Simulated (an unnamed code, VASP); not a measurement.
## AgB: VASP beside the unnamed code

Aim: how closely do two programs agree when they are given the same cell, functional and k mesh? The cell is generated by rule, not measured, and may not be a known phase. The cell is taken from a series of runs on this material, whose earlier steps may have relaxed, scaled, displaced or heated it; both programs get it as it stands.

Main program and level: unnamed code; plane waves, with VASP 6.6.1 beside it; PBE.

The structure was built from a prototype and need not be the compound's stable phase.

## 1. Starting point

Symmetry: Pm-3m, No. 221, cubic system. Conventional cell: a = 2.910 Å, b = 2.910 Å, c = 2.910 Å, α = 90.00°, β = 90.00°, γ = 90.00°. B has 8 Ag at 2.52 Å nearest. Ag has 8 B at 2.52 Å nearest. Farther neighbours are not listed.

## 2. The unnamed code: relaxation of cell and atoms, PBE

The unnamed code runs on its default PAW (the set named soft_2) files.

The relaxed volume is the usual yardstick between codes: in a stiff, nearly cubic crystal its relative difference is about their pressure difference at one cell divided by the bulk modulus.

File input.yaml:

```yaml
crystal:
  lattice:
    - [2.9102058556, 0.0, 0.0]
    - [0.0, 2.9102058556, 0.0]
    - [0.0, 0.0, 2.9102058556]
  atoms:
    - { symbol: B, position: [0.5, 0.5, 0.5] }
    - { symbol: Ag, position: [0.0, 0.0, 0.0] }
kpoints:
  mp_grid: { grid: [12, 12, 12] }
hamiltonian:
  xc: pbe
scf:
  occupations: { method: gaussian, width: 0.1 }
output:
  forces: true
  stress: true
  eigenvalues: true
relax:
  adjacent_minimum: "off"
  f_tol: 0.005
  max_steps: 80
  cell: { stress_tol: 0.05 }
```

Command:

```
dft run input.yaml --threads 2 --pin off --max-ram 5120MiB --backend cpu --events-out ev --progress --plain --runs-dir out
```

Numbers of over 12 decimals in the logs are rounded to 6 here.

Output:

```text
Engine: dft, x86_64-unknown-linux-gnu
Pseudopotentials: kind: paw
Pseudopotential: B, paw, valence charge 3, recommended cutoff 420 eV (normal), B.paw
Pseudopotential: Ag, paw, valence charge 19, recommended cutoff 420 eV (normal), Ag.paw
Functional definition: PBE
  parameter kappa = 0.804
  parameter beta = 0.066725
  exchange = pbe_x(kappa = kappa, mu = beta*pi^2/3)
  correlation = pbe_c(beta = beta)
Crystal: 2 atoms, lattice volume = 24.647 Å³
Basis set: ecut = 420 eV, 461 PW (Γ), exchange–correlation on 40×40×40 points (8 copies of the dense FFT grid, shifted against one another)
Bands: 15, of which v1, the nominal top of the filled ones, is band 11 counted from 1 (10 counted from 0)
Symmetry: 48 space group operations
Space group: Pm-3m (ITA 221), of the structure as read, at distance tolerance 2.9e-5 Å
k-points: 84 of 1728
Non-local potential: B, projectors of the file, l = 0: 2, l = 1: 2, l = 2: 1
Non-local potential: Ag, projectors of the file, l = 0: 3, l = 1: 2, l = 2: 2, l = 3: 1
PAW form: soft (Blöchl's): semilocal exchange-correlation on the pseudo side does not see the compensation charge
PAW one-centre angular grid: B, 110 points (default); XC on 64 Gauss nodes
PAW one-centre angular grid: Ag, 590 points (default); XC on 64 Gauss nodes
Initial density: superposition of atomic densities (neutral atoms: chi_scale 0, normalization atom), corrected by the library's trained network
Initial wavefunctions: pseudopotential atomic-orbital guess
Functional: x = pbe(κ = 0.804, μ = 0.219515), c = pbe(β = 0.066725)
SCF iter   1: F=—  HF=-7743.710032 eV  |F-HF|=—  |Δ(HF+E_count)|=         —  Δρ=1.85e-3  dr2=5.67e-4  ethr=1.77e-3  ⟨swp⟩=4.1  Hψ=5567  notcnv=0
preconditioner: auto → none  [metal: Δε(μ)=0.050 eV  Ē_g=11.002 eV  σ=0.100 eV  W_gap=0.27  n_scr=6 (ndim 8)  ℏωp=28.0 eV  f_vac=0.000  D(μ)=0.46/eV (n_scr^D=0)  sad-step TF]
SCF iter   2: F=—  HF=-7743.710302 eV  |F-HF|=—  |Δ(HF+E_count)|=   2.70e-4  Δρ=1.16e-3  dr2=2.78e-4  ethr=2.58e-6  ⟨swp⟩=2.5  Hψ=2433  notcnv=0
SCF iter   3: F=—  HF=-7743.710303 eV  |F-HF|=—  |Δ(HF+E_count)|=   5.94e-7  Δρ=2.35e-4  dr2=9.85e-6  ethr=1.26e-6  ⟨swp⟩=1.9  Hψ=1681  notcnv=0
SCF iter   4: F=—  HF=-7743.710290 eV  |F-HF|=—  |Δ(HF+E_count)|=   1.33e-5  Δρ=4.32e-5  dr2=1.99e-7  ethr=4.48e-8  ⟨swp⟩=2.6  Hψ=2193  notcnv=0
iter 5 did not close the SCF: its close was put off for the readings that it lacked (scf_convergence_deferred on its scf_iter line)
SCF iter   5: F=-7743.710290 eV  HF=-7743.710290 eV  |F-HF|=1.40e-9  |Δ(HF+E_count)|=   2.34e-7  Δρ=4.25e-6  dr2=2.77e-9  ethr=9.03e-10  ⟨swp⟩=2.5  Hψ=2080  notcnv=0
SCF iter   6: F=-7743.710290 eV  HF=-7743.710290 eV  |F-HF|=2.00e-11  |Δ(HF+E_count)|=   2.37e-9  Δρ=4.53e-7  dr2=2.20e-11  ethr=1.26e-11  ⟨swp⟩=1.6  Hψ=3738  notcnv=0
SCF 1 converged in 6 iterations: F = -7743.710290 eV  dr2 = 2.20e-11
  greatest PAW one-centre occupation: 1.001 electrons in one spin orbital (limit 2), on the Ag atom at site 1 (counted from 0), in its partial waves of l = 0
relax step   1: F+E_penalty+E_count = -7743.71028977 eV  Δ(F+E_penalty+E_count) = +0.000e0 eV  max|allowed force component| = 9.203e-31 eV/Å  Δτ_max = 0.0000 Å  P = +0.304 GPa  Ω = 24.647 Å³  (6 SCF iters, dr2 threshold 1.00e-7 eV, accepted)
[...]
relax step   2: F+E_penalty+E_count = -7743.71028157 eV  Δ(F+E_penalty+E_count) = +8.194e-6 eV  max|allowed force component| = 6.574e-32 eV/Å  Δτ_max = 0.0000 Å  P = -0.080 GPa  Ω = 24.720 Å³  energy of the carried Pulay correction = -5.885e-5 eV  (6 SCF iters, dr2 threshold 2.00e-7 eV, accepted)
[...]
relax step   3: F+E_penalty+E_count = -7743.71029760 eV  Δ(F+E_penalty+E_count) = -1.603e-5 eV  max|allowed force component| = 1.233e-31 eV/Å  Δτ_max = 0.0000 Å  P = -0.000 GPa  Ω = 24.705 Å³  energy of the carried Pulay correction = -4.661e-5 eV  (6 SCF iters, dr2 threshold 1.59e-8 eV, accepted)
[...]
relax step   4: F+E_penalty+E_count = -7743.71033029 eV  Δ(F+E_penalty+E_count) = -3.269e-5 eV  max|allowed force component| = 2.136e-31 eV/Å  Δτ_max = 0.0000 Å  P = +0.000 GPa  Ω = 24.705 Å³  stress off target by 1.85e-4 GPa  SCF on the basis re-selected at this cell (its energy is not comparable with the rows above)  (7 SCF iters)
basis re-selected at this cell: Δ(F+E_penalty+E_count) = -3.269e-5 eV, ΔP = +0.000 GPa vs the last step (what re-selecting the basis moved, of the pressure what is left beyond the Pulay correction that the steps carried, after the strain that the cell walked since its last selection, with what the two solves' SCF thresholds leave and, on support functions, any second-order correction that the steps lacked; it is no m [...]
SCF converged after 7 iterations
Free energy (F): -7743.710330 eV
Harris-Foulkes:  -7743.710330 eV  (|F-HF|=0.00e0)
Internal energy: -7743.708108 eV  (E = F + TS)
E sigma→0 (E₀):  -7743.709219 eV
Entropy (-TS):   -0.002222 eV (-1.111 meV/atom)
Fermi energy:    15.669445 eV
--- Per-component energies (eV) ---
  E_band       = -256.032024
  E_kinetic    = 565.917823
  E_local      = -2541.526560  (includes V_loc(G=0)·N_el)
  E_nonlocal   = 92.378114
  E_hartree    = 1154.371225
  E_xc         = -215.019688
  E_vxc        = -270.591061  (∫ρ·V_xc dr)
  E_paw        = -3978.654575  (= ΣΔE_a)
  E_vpaw       = -410.953102  (= ΣTr[D̂ρ^β])
  E_aug_tail   = 0.000312  (compensation charges beyond the density's cutoff)
  E_ewald      = -2821.174758
  E_smearing   = -0.002222  (= −TS)
  E_closure    = 0.000000  (closes the sum)
  Σ components = -7743.710330   (vs F -7743.710330, Δ=0.00e0)
--- Forces (eV/Å), atoms counted from 1 ---
  atom   1  B      0.00000000    -0.00000000     0.00000000
  atom   2  Ag     0.00000000     0.00000000     0.00000000
  max |Σ_I F_I| component: 5.09e-31 eV/Å
--- Stress (GPa, compression-positive) ---
        0.000185       0.000000       0.000000
        0.000000       0.000185       0.000000
        0.000000       0.000000       0.000185
  P = ⅓ Tr σ = 0.0002 GPa (0.002 kbar)
--- Band table (eV; the first three rows and the last of 84) ---
  k-point 0: bands = [... 7 lower, 11.0992, 11.0992, 11.0992, 17.4690, 17.4690, 17.4690, 23.7477, 27.7218]
  k-point 1: bands = [... 7 lower, 11.0075, 11.0075, 11.1053, 16.9746, 17.6442, 17.6442, 23.9760, 27.6358]
  k-point 2: bands = [... 7 lower, 10.7739, 10.7739, 11.1221, 15.8473, 18.1231, 18.1231, 24.3824, 27.3972]
  k-point 83: bands = [... 7 lower, 11.8765, 11.8765, 12.8969, 18.0748, 18.0748, 18.0748, 19.9519, 19.9519]
--- Relaxed structure (3 steps of the walk, 3 accepted, 1 SCFs on fresh bases) ---
  F+E_penalty+E_count = -7743.71033029 eV   max|allowed force component| = 2.136e-31 eV/Å   (the final SCF, on the basis selected at the relaxed cell)
  cell:  # Å, volume = 24.7050 Å³
    - [2.912470, 0, 0]
    - [0, 2.912470, 0.0]
    - [0, 0.0, 2.912470]
  atoms:
    - { symbol: B, position: [0.5, 0.5, 0.5] }
    - { symbol: Ag, position: [0, 0, 0] }
```

It took 6.7 s on 2 threads of AMD EPYC 7R43 (Zen 3), shared host; peak memory 0.36 GiB.

In the SCF lines HF is the Harris–Foulkes energy and dr2 the Hartree energy of the density residual, in eV; the loop may stop once dr2 is under the threshold and the program's other checks hold. Hψ counts applications of the Hamiltonian.

## 3. VASP: relaxation of cell and atoms, PBE

The same cell, functional, mesh and smearing now go to VASP, with its own data sets.

Lines of VASP's logs that name or quote its potential files are left out.

File INCAR:

```
ALGO = Fast
EDIFF = 1E-6
EDIFFG = -0.005
ENCUT = 600
GGA = PE
IBRION = 2
ISIF = 3
ISMEAR = 0
LASPH = True
LCHARG = False
LREAL = False
LWAVE = False
NELM = 100
NSW = 100
PREC = Accurate
SIGMA = 0.1
```

File POSCAR:

```
AgB
1.0
    2.9102058556      0.0000000000      0.0000000000
    0.0000000000      2.9102058556      0.0000000000
    0.0000000000      0.0000000000      2.9102058556
B Ag
1 1
Direct
    0.5000000000      0.5000000000      0.5000000000
    0.0000000000      0.0000000000      0.0000000000
```

File KPOINTS:

```
k-points
0
Gamma
  12 12 12
```

The projector-augmented-wave data sets are B and Ag (PBE family, release 64).

Command:

```
mpirun -np 1 vasp_std > vasp.out
```

Output:

```text
[banner, memory and clock lines left out]
POSCAR found type information on POSCAR B Ag
 POSCAR found :  2 types and       2 ions
 LDA part: xc-table for (Slater+PW92), standard interpolation
 POSCAR, INCAR and KPOINTS ok, starting setup
 FFT: planning ... GRIDC
 FFT: planning ... GRID_SOFT
 FFT: planning ... GRID
 WAVECAR not read
 entering main loop
N       E                     dE             d eps       ncg     rms          rms(c)
DAV:   1     0.652920072959E+02    0.65292E+02   -0.77484E+03  1864   0.134E+03
DAV:   2    -0.649391183501E+01   -0.71786E+02   -0.67893E+02  1989   0.244E+02
DAV:   3    -0.781126261019E+01   -0.13174E+01   -0.13091E+01  2097   0.348E+01
DAV:   4    -0.781589921172E+01   -0.46366E-02   -0.46354E-02  2058   0.225E+00
DAV:   5    -0.781592732538E+01   -0.28114E-04   -0.28113E-04  2153   0.181E-01    0.100E+01
RMM:   6    -0.680960220440E+01    0.10063E+01   -0.44444E+00  1848   0.197E+01    0.898E+00
RMM:   7    -0.667840305365E+01    0.13120E+00   -0.28398E-01  1848   0.517E+00    0.440E+00
RMM:   8    -0.666644066762E+01    0.11962E-01   -0.23085E-02  1848   0.164E+00    0.566E-01
RMM:   9    -0.666365220968E+01    0.27885E-02   -0.57500E-03  1848   0.709E-01    0.347E-02
RMM:  10    -0.666368070007E+01   -0.28490E-04   -0.21038E-04  1848   0.106E-01    0.163E-02
RMM:  11    -0.666368507977E+01   -0.43797E-05   -0.18017E-05  1742   0.365E-02    0.549E-03
RMM:  12    -0.666368490937E+01    0.17040E-06   -0.43034E-06  1464   0.183E-02
   1 F= -.66636849E+01 E0= -.66625867E+01  d E =-.666368E+01
[...]
2 F= -.66636936E+01 E0= -.66626028E+01  d E =-.869044E-05
[...]
3 F= -.66636560E+01 E0= -.66625845E+01  d E =0.289416E-04
[...]
4 F= -.66636919E+01 E0= -.66626070E+01  d E =-.700552E-05
       N       E                     dE             d eps       ncg     rms          rms(c)
DAV:   1    -0.666372742850E+01   -0.35951E-04   -0.48468E-04  2028   0.285E-01    0.391E-02
RMM:   2    -0.666369482440E+01    0.32604E-04   -0.98064E-05  1848   0.985E-02    0.203E-02
RMM:   3    -0.666369381065E+01    0.10138E-05   -0.29920E-06  1436   0.160E-02    0.971E-03
RMM:   4    -0.666369400238E+01   -0.19173E-06   -0.11933E-06  1099   0.895E-03
   5 F= -.66636940E+01 E0= -.66626056E+01  d E =-.909301E-05
[... lines that VASP prints between these steps are left out, but for these:]
 ZBRENT: can't locate minimum, use default step
 ZBRENT: interpolating
 ZBRENT: interpolating
 reached required accuracy - stopping structural energy minimisation
```

OUTCAR, selected parts (step 3):

```text
 ion  position               nearest neighbor table
   1  0.500  0.500  0.500-   2 2.52   2 2.52   2 2.52   2 2.52   2 2.52   2 2.52   2 2.52   2 2.52

   2  0.000  0.000  0.000-   1 2.52   1 2.52   1 2.52   1 2.52   1 2.52   1 2.52   1 2.52   1 2.52

----------------------------------------------------------------------------------------

  volume of cell :      24.6474

  direct lattice vectors                    reciprocal lattice vectors
     2.910205856  0.000000000  0.000000000     0.343618304  0.000000000  0.000000000
     0.000000000  2.910205856  0.000000000     0.000000000  0.343618304  0.000000000
     0.000000000  0.000000000  2.910205856     0.000000000  0.000000000  0.343618304

 Following reciprocal coordinates:
            Coordinates               Weight
  0.000000  0.000000  0.000000      1.000000
  0.083333  0.000000  0.000000      6.000000
  0.166667  0.000000  0.000000      6.000000
  0.250000  0.000000  0.000000      6.000000
  0.333333  0.000000  0.000000      6.000000
  0.416667  0.000000  0.000000      6.000000
  0.500000  0.000000  0.000000      3.000000
  0.083333  0.083333  0.000000     12.000000
  0.166667  0.083333  0.000000     24.000000
  0.250000  0.083333  0.000000     24.000000
  0.333333  0.083333  0.000000     24.000000
  0.416667  0.083333  0.000000     24.000000
  0.500000  0.083333  0.000000     12.000000
  0.166667  0.166667  0.000000     12.000000
  0.250000  0.166667  0.000000     24.000000
  0.333333  0.166667  0.000000     24.000000
  0.416667  0.166667  0.000000     24.000000
  0.500000  0.166667  0.000000     12.000000
  0.250000  0.250000  0.000000     12.000000
  0.333333  0.250000  0.000000     24.000000
  0.416667  0.250000  0.000000     24.000000
  0.500000  0.250000  0.000000     12.000000
  0.333333  0.333333  0.000000     12.000000
  0.416667  0.333333  0.000000     24.000000
 [... further k-points ...]
   k-points           NKPTS =     84   k-points in BZ     NKDIM =     84   number of bands    NBANDS=     11
[...]
band No.  band energies     occupation
      1      -2.7591      2.00000
      2       1.8889      2.00000
      3       1.9221      2.00000
      4       3.8053      2.00000
      5       3.8709      2.00000
      6       3.9445      2.00000
      7      10.0486      0.00000
      8      10.1061      0.00000
      9      10.7405      0.00000
     10      17.1561      0.00000
     11      20.7462      0.00000

 k-point     9 :       0.1667    0.0833    0.0000
  band No.  band energies     occupation
      1      -2.4114      2.00000
      2       1.9471      2.00000
      3       2.0399      2.00000
      4       3.5718      2.00000
      5       3.6682      2.00000
      6       3.9455      2.00000
      7       8.9329      0.00000
      8      10.5465      0.00000
      9      11.1870      0.00000
     10      17.5409      0.00000
     11      20.6483      0.00000

 k-point    10 :       0.2500    0.0833    0.0000
  band No.  band energies     occupation
      1      -1.8542      2.00000
      2       2.0175      2.00000
      3       2.1286      2.00000
      4       3.3081      2.00000
      5       3.3950      2.00000
      6       3.9714      2.00000
      7       7.6695      2.00000
      8      11.2014      0.00000
      9      11.8109      0.00000
     10      17.8311      0.00000
     11      20.4008      0.00000

 k-point    11 :       0.3333    0.0833    0.0000
  band No.  band energies     occupation
      1      -1.1223      2.00000
      2       1.9434      2.00000
      3       2.1289      2.00000
      4       3.1284      2.00000
      5       3.1456      2.00000
      6       3.9990      2.00000
      7       6.6261      2.00000
      8      11.9144      0.00000
      9      12.4769      0.00000
     10      18.0503      0.00000
     11      20.1242      0.00000

 [... further k-points ...]

------------------------ aborting loop because EDIFF is reached ----------------------------------------

  FORCE on cell =-STRESS in cart. coord.  units (eV):
  Direction    XX          YY          ZZ          XY          YZ          ZX
  --------------------------------------------------------------------------------------
  augment    92.58870    92.58870    92.58870    -0.00000     0.00000     0.00000
  -------------------------------------------------------------------------------------
  Total        0.0033289      0.0033289      0.0033289     -0.0000000     -0.0000000      0.0000000
  in kB        0.2161768      0.2161768      0.2161768     -0.0000000     -0.0000000      0.0000000
  external PRESSURE =       0.2161768 kB  Pullay stress =       0.0000000 kB

 VOLUME and BASIS-vectors are now :
 -----------------------------------------------------------------------------
  energy-cutoff  :      600.00
  volume of cell :       24.67
      direct lattice vectors                 reciprocal lattice vectors
     2.911179219  0.000000000  0.000000000     0.343503414  0.000000000  0.000000000
    -0.000000000  2.911179219 -0.000000000    -0.000000000  0.343503414 -0.000000000
    -0.000000000  0.000000000  2.911179219    -0.000000000  0.000000000  0.343503414

 POSITION                                       TOTAL-FORCE (eV/Angst)
 -----------------------------------------------------------------------------------
      1.45559      1.45559      1.45559        -0.000000     -0.000000      0.000000
      0.00000      0.00000      0.00000         0.000000      0.000000      0.000000
 -----------------------------------------------------------------------------------
    total drift:                                0.000000      0.000000      0.000000

  FREE ENERGIE OF THE ION-ELECTRON SYSTEM (eV)
  ---------------------------------------------------
  free  energy   TOTEN  =        -6.6636940024 eV

  energy  without entropy=       -6.6615172230  energy(sigma->0) =       -6.66260561

 reached required accuracy - stopping structural energy minimisation

[... 13 further parts left out ...]
```

## 4. Differences

Known differences besides the potentials themselves: the data sets hold 22 valence electrons in the unnamed code (on its default PAW (the set named soft_2) files) and 14 in VASP; the cutoff is 420 eV in the unnamed code and 600 eV in VASP; the unnamed code adds a Pulay correction to the stress that steers its cell, VASP none. Total energies have different zeros and are not compared.

Both answers:

```tsv
quantity	unnamed code	VASP	difference
volume (Å³)	24.70	24.67	+0.13 %
edge a after relaxation, in the typed setting (Å)	2.913	2.911	+0.04 %
```

## 5. Outcome

* difference in volume (relaxation of cell and atoms, PBE): 0.13 %

What this shows: The difference in volume is 0.13 % (relaxation of cell and atoms, PBE), within the 1.2 % picked in this series as the mark of a large difference, as far as the stopping tolerances let one tell. The data sets hold unlike numbers of valence electrons (22 in the unnamed code and 14 in VASP), so part of the differences may come from the potentials. How closely two codes agree says nothing of how well the functional describes the real material.

[Lines on the potential files, build, host, timing and source positions are cut from VASP's logs without a mark.]

[Logs are printed without paths, hosts, clocks, repeated set-up lines and the standing remarks that a program may print on its own settings, such as how far it seeks lower states.]

[Hosts, paths, dates, database ids (printed as entryN), source tags and the programs' standing remarks are cut or masked in the printed files.]

[VASP runs that did not converge can be left out without a line of their own.]
